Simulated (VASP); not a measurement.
A convergence study with VASP on Rh (fcc): one setting is varied, all else stays as given below, so the limit is that of these other settings. Each run relaxes cell and ions from the cell shown. The basis is that of the starting cell, so low cut-offs carry a Pulay error.

```
Rh
1.0
    0.00000     1.90000     1.90000
    1.90000     0.00000     1.90000
    1.90000     1.90000     0.00000
Rh
1
Cartesian
  0.00000   0.00000   0.00000
```

All values below come from PBE GGA, VASP's PBE PAW potentials (set 64) (plane waves; VASP 6.6.1). The tightest run used: 700 eV cut-off, 14×14×14 Γ-centred mesh, first-order Methfessel-Paxton smearing of 0.10 eV, potentials Rh_pv.

```json
[
 {"setting": "ENCUT = 250", "relaxed volume (Å³/atom)": "13.627", "E (eV/atom)": "-7.2393", "plane waves": "137"},
 {"setting": "ENCUT = 300", "relaxed volume (Å³/atom)": "14.034", "E (eV/atom)": "-7.2630", "plane waves": "170"},
 {"setting": "ENCUT = 350", "relaxed volume (Å³/atom)": "13.938", "E (eV/atom)": "-7.2512", "plane waves": "212"},
 {"setting": "ENCUT = 400", "relaxed volume (Å³/atom)": "13.973", "E (eV/atom)": "-7.2538", "plane waves": "265"}
]
```

### Question
These are the cheaper rows. Estimate the results at ENCUT = 700, and how far the last row shown lies from them.

### Answer

| quantity | tightest run | last row shown is off by |
|---|---|---|
| relaxed volume (Å³/atom) | 14.051 | -0.078 |
| E (eV/atom) | -7.2585 | 0.0048 |

The crystal is elemental Rh in the fcc structure.
